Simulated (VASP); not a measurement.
All values below come from PBE GGA, VASP's PBE PAW potentials (set 64) (plane waves; VASP).

A VASP calculation is set up with these files.

### KPOINTS
```
k-points along high-symmetry lines
15
Line-mode
Reciprocal
  0.000000   0.000000   0.000000 ! GAMMA
  0.500000  -0.000000   0.500000 ! X

  0.500000  -0.000000   0.500000 ! X
  0.625000   0.250000   0.625000 ! U

  0.375000   0.375000   0.750000 ! K
  0.000000   0.000000   0.000000 ! GAMMA

  0.000000   0.000000   0.000000 ! GAMMA
  0.500000   0.500000   0.500000 ! L

  0.500000   0.500000   0.500000 ! L
  0.500000   0.250000   0.750000 ! W

  0.500000   0.250000   0.750000 ! W
  0.500000  -0.000000   0.500000 ! X
```

File POSCAR:
```
MgSe
1
    0.0000000000     2.7521041348     2.7521041348
    2.7521041348     0.0000000000     2.7521041348
    2.7521041348     2.7521041348     0.0000000000
Mg Se
1 1
Direct
  0.0000000000   0.0000000000   0.0000000000
  0.5000000000   0.5000000000   0.5000000000
```

INCAR:
```
# general
SYSTEM   =  MgSe
PREC     =  Accurate
ENCUT    =  520
LREAL    =  .FALSE.
LASPH    =  .TRUE.
ICHARG   =  11

# electronic loop
EDIFF    =  1E-6
NELM     =  100
ALGO     =  Normal
LMAXMIX  =  4

# smearing
ISMEAR   =  0
SIGMA    =  0.05

# functional
GGA      =  PE

# output
LWAVE    =  .FALSE.
LCHARG   =  .FALSE.
```

POTCAR, in this order: Mg Se (PBE.64 set). Program: vasp_std. Read from the step before: CHGCAR.

The resulting files:

**OUTCAR**
```
 ion  position               nearest neighbor table
   1  0.000  0.000  0.000-   2 2.75   2 2.75   2 2.75   2 2.75   2 2.75   2 2.75
   2  0.500  0.500  0.500-   1 2.75   1 2.75   1 2.75   1 2.75   1 2.75   1 2.75
  LATTYP: Found a face centered cubic cell.
 ALAT       =     5.5042082696
 Subroutine PRICEL returns:
 Original cell was already a primitive cell.
 Subroutine GETGRP returns: Found 48 space group operations
The static configuration has the point symmetry O_h .
The dynamic configuration has the point symmetry O_h .
 Subroutine INISYM returns: Found 48 space group operations
   k-points           NKPTS =     90   k-points in BZ     NKDIM =     90   number of bands    NBANDS=      8
   number of dos      NEDOS =    301   number of ions     NIONS =      2
   total plane-waves  NPLWV =  27000
   dimension x,y,z NGX =    30 NGY =   30 NGZ =   30
   dimension x,y,z NGXF=    60 NGYF=   60 NGZF=   60
   ions per type =               1   1
   PREC   = accura    normal or accurate (medium, high low for compatibility)
   ISTART =      0    job   : 0-new  1-cont  2-samecut
   ICHARG =     11    charge: 1-file 2-atom 10-const
   ISPIN  =      1    spin polarized calculation?
   LNONCOLLINEAR =      F non collinear calculations
   LSORBIT =      F    spin-orbit coupling
   INIWAV =      1    electr: 0-lowe 1-rand  2-diag
   ENCUT  =  520.0 eV  38.22 Ry    6.18 a.u.   7.24  7.24  7.24*2*pi/ulx,y,z
   NELM   =    100;   NELMIN=  2; NELMDL= -5     # of ELM steps
   EDIFF  = 0.1E-05   stopping-criterion for ELM
   LREAL  =      F    real-space projection
   NLSPLINE    = F    spline interpolate recip. space projectors
   LMAXMIX     =    4 max onsite mixed and CHGCAR
   VOSKOWN=      0    Vosko Wilk Nusair interpolation
   EDIFFG = 0.1E-04   stopping-criterion for IOM
   NSW    =      0    number of steps for IOM
   NBLOCK =      1;   KBLOCK =      1    inner block; outer block
   IBRION =     -1    ionic relax: 0-MD 1-quasi-New 2-CG
   NFREE  =      0    steps in history (QN), initial steepest desc. (CG)
   ISIF   =      2    stress and relaxation
   ISYM   =      2    0-nonsym 1-usesym 2-fastsym
   TEIN   =    0.0    initial temperature
   TEBEG  =    0.0;   TEEND  =   0.0 temperature during run
   SMASS  =  -3.00    Nose mass-parameter (am)
   PSTRESS=    0.0 pullay stress
   NELECT =       8.0000    total number of electrons
   EFERMI =   0.00;   METHOD = LEGACY
   ISMEAR =     0;   SIGMA  =   0.05  broadening in eV -4-tet -1-fermi 0-gaus
   IALGO  =     38    algorithm
   LDIAG  =      T    sub-space diagonalisation (order eigenvalues)
   IMIX   =      4    mixing-type and parameters
     AMIX     =   0.40;   BMIX     =  1.00
     AMIX_MAG =   1.60;   BMIX_MAG =  1.00
     AMIN     =   0.10
   GGA     = PE    functional components
   VOSKOWN =     0    Vosko Wilk Nusair interpolation
   LHFCALC =     F    Hartree Fock is set to
   LHFONE  =     F    Hartree Fock one center treatment
   AEXX    =    0.0000 exact exchange contribution
   IVDW    =     0    specifies the selected vdW correction
   LEPSILON=     F    determine dielectric tensor
   LRPA    =     F    only Hartree local field effects (RPA)
  energy-cutoff  :      520.00
  volume of cell :       41.69
      direct lattice vectors                 reciprocal lattice vectors
     0.000000000  2.752104135  2.752104135    -0.181679172  0.181679172  0.181679172
     2.752104135  0.000000000  2.752104135     0.181679172 -0.181679172  0.181679172
     2.752104135  2.752104135  0.000000000     0.181679172  0.181679172 -0.181679172
 k-point     1 :   0.0000 0.0000 0.0000  plane waves:    1139
 k-point     2 :   0.0357 0.0000 0.0357  plane waves:    1119
 k-point     3 :   0.0714 0.0000 0.0714  plane waves:    1127
 k-point     4 :   0.1071 0.0000 0.1071  plane waves:    1127
 k-point     5 :   0.1429 0.0000 0.1429  plane waves:    1138
 k-point     6 :   0.1786 0.0000 0.1786  plane waves:    1130
 k-point     7 :   0.2143 0.0000 0.2143  plane waves:    1118
 k-point     8 :   0.2500 0.0000 0.2500  plane waves:    1118
 k-point     9 :   0.2857 0.0000 0.2857  plane waves:    1106
 k-point    10 :   0.3214 0.0000 0.3214  plane waves:    1118
...
```

OSZICAR:
```
       N       E                     dE             d eps       ncg     rms          rms(c)
DAV:   1     0.225269329467E+02    0.22527E+02   -0.34998E+03  1480   0.789E+02
DAV:   2    -0.550764737403E+01   -0.28035E+02   -0.26594E+02  1936   0.942E+01
DAV:   3    -0.643681773100E+01   -0.92917E+00   -0.92917E+00  1704   0.234E+01
DAV:   4    -0.644025404387E+01   -0.34363E-02   -0.34363E-02  2336   0.161E+00
DAV:   5    -0.644025819236E+01   -0.41485E-05   -0.41486E-05  1896   0.385E-02
DAV:   6    -0.644025823712E+01   -0.44754E-07   -0.44755E-07  2360   0.286E-03
   1 F= -.64402582E+01 E0= -.64402582E+01  d E =-.246159E-17
```

### OUTCAR
```
 val. band max:        2.9855009281   @ k =   0.0000   0.0000   0.0000

 cond. band min:       4.7381708087   @ k =   0.5000   0.0000   0.5000



 k-point     1 :       0.0000    0.0000    0.0000
  band No.  band energies     occupation
      1      -9.8001      2.00000
      2       2.9855      2.00000
      3       2.9855      2.00000
      4       2.9855      2.00000
      5       5.3902      0.00000
      6      10.4066      0.00000
      7      10.4066      0.00000
      8      10.4066      0.00000

 k-point     2 :       0.0357    0.0000    0.0357
  band No.  band energies     occupation
      1      -9.7861      2.00000
      2       2.8373      2.00000
      3       2.9546      2.00000
      4       2.9546      2.00000
      5       5.5590      0.00000
      6      10.2962      0.00000
      7      10.4640      0.00000
      8      10.4640      0.00000

 k-point     3 :       0.0714    0.0000    0.0714
  band No.  band energies     occupation
      1      -9.7443      2.00000
      2       2.4810      2.00000
      3       2.8661      2.00000
      4       2.8661      2.00000
      5       5.9735      0.00000
      6      10.0132      0.00000
      7      10.6307      0.00000
      8      10.6307      0.00000

 k-point     4 :       0.1071    0.0000    0.1071
  band No.  band energies     occupation
      1      -9.6761      2.00000
      2       2.0404      2.00000
      3       2.7303      2.00000
      4       2.7303      2.00000
      5       6.4940      0.00000
      6       9.6431      0.00000
      7      10.8582      0.00000
      8      10.8919      0.00000

 k-point     5 :       0.1429    0.0000    0.1429
  band No.  band energies     occupation
      1      -9.5833      2.00000
      2       1.5804      2.00000
      3       2.5612      2.00000
      4       2.5612      2.00000
      5       7.0097      0.00000
      6       9.2464      0.00000
      7      10.1743      0.00000
      8      11.2272      0.00000
...
```

The density is held fixed in this step, so its total energy and stress have no physical meaning.

The compound is MgSe in the rock salt structure. It was relaxed first.
